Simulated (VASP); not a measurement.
VASP runs on Li$_{3}$LaSb$_{2}$ (space group P-3m1) share one base input (LDA (Ceperley-Alder, Perdew-Zunger), plane waves, VASP's LDA PAW potentials (set 64)) and change the settings named in each case.

### INCAR
```
PREC=Accurate
ISIF=2   ! forces and stress, cell fixed
LASPH=.TRUE.   ! aspherical one-centre terms
LWAVE=.FALSE.
ALGO=Normal   ! blocked Davidson
LREAL=.FALSE.
NELM=100
SIGMA=0.05
ISMEAR=-1   ! Fermi-Dirac
ENCUT=400   ! plane-wave cut-off (eV)
EDIFF=1E-6   ! SCF stop (eV)
SYSTEM=Li3LaSb2
LCHARG=.FALSE.
LMAXMIX=6
```

### KPOINTS
```
Automatic mesh
0
Gamma
4 4 3
0 0 0
```

POSCAR:
```
Li3LaSb2
1
    4.7209490000     0.0000000000     0.0000000000
   -2.3604740000     4.0884620000     0.0000000000
    0.0000000000     0.0000000000     7.6076220000
Li La Sb
3 1 2
Direct
  0.0000000000   0.0000000000   0.5000000000
  0.6666670000   0.3333330000   0.3570600000
  0.3333330000   0.6666670000   0.6429400000
  0.0000000000   0.0000000000   0.0000000000
  0.3333330000   0.6666670000   0.2586400000
  0.6666670000   0.3333330000   0.7413600000
```

POTCAR, in this order: Li_sv La Sb (LDA.64 set). Program: vasp_std.

```
change                                                                                                                                                              E(σ→0) (eV/atom)  pressure (GPa)  largest force (eV/Å)  −TS (eV)
------------------------------------------------------------------------------------------------------------------------------------------------------------------  ----------------  --------------  --------------------  --------
base run                                                                                                                                                                     -4.4443           -5.76                 0.243   -0.0011
GGA = PS, POTCAR Li_sv La Sb (PBE.64 set)                                                                                                                                    -4.2666           -4.38                 0.245   -0.0015
GGA_COMPAT = .FALSE., LNONCOLLINEAR = .TRUE., LSORBIT = .TRUE., MAGMOM = 0.0 0.0 0.0 0.0 0.0 0.0 0.0 0.0 0.0 0.0 0.0 0.0 0.0 0.0 0.0 0.0 0.0 0.0, program vasp_ncl                 …               …                     …         …
KPOINTS 3×3×2 Γ-centred mesh                                                                                                                                                       …               …                     …         …
```

**Question.** What belongs in the gaps?

**Answer.** 
- KPOINTS 3×3×2 Γ-centred mesh, E(σ→0) (eV/atom): -4.4252
- KPOINTS 3×3×2 Γ-centred mesh, pressure (GPa): -5.63
- KPOINTS 3×3×2 Γ-centred mesh, largest force (eV/Å): 0.281
- KPOINTS 3×3×2 Γ-centred mesh, −TS (eV): -0.0009
- GGA_COMPAT = .FALSE., LNONCOLLINEAR = .TRUE., LSORBIT = .TRUE., MAGMOM = 0.0 0.0 0.0 0.0 0.0 0.0 0.0 0.0 0.0 0.0 0.0 0.0 0.0 0.0 0.0 0.0 0.0 0.0, program vasp_ncl, E(σ→0) (eV/atom): -4.5167
- GGA_COMPAT = .FALSE., LNONCOLLINEAR = .TRUE., LSORBIT = .TRUE., MAGMOM = 0.0 0.0 0.0 0.0 0.0 0.0 0.0 0.0 0.0 0.0 0.0 0.0 0.0 0.0 0.0 0.0 0.0 0.0, program vasp_ncl, pressure (GPa): -5.76
- GGA_COMPAT = .FALSE., LNONCOLLINEAR = .TRUE., LSORBIT = .TRUE., MAGMOM = 0.0 0.0 0.0 0.0 0.0 0.0 0.0 0.0 0.0 0.0 0.0 0.0 0.0 0.0 0.0 0.0 0.0 0.0, program vasp_ncl, largest force (eV/Å): 0.237
- GGA_COMPAT = .FALSE., LNONCOLLINEAR = .TRUE., LSORBIT = .TRUE., MAGMOM = 0.0 0.0 0.0 0.0 0.0 0.0 0.0 0.0 0.0 0.0 0.0 0.0 0.0 0.0 0.0 0.0 0.0 0.0, program vasp_ncl, −TS (eV): -0.0028

Energies of different potentials or functionals have different zeros.  Unless said otherwise, spin-orbit coupling is left out, though it shifts the bands of the heavy elements here. At this cut-off the pressure may carry a Pulay error.

The structure comes from a computed database's Li3LaSb2 entry (P-3m1); how it stands against other phases isn't given here. The cell was not relaxed at this level, forces remain on its atoms, its lattice was scaled by up to 2.5 %.
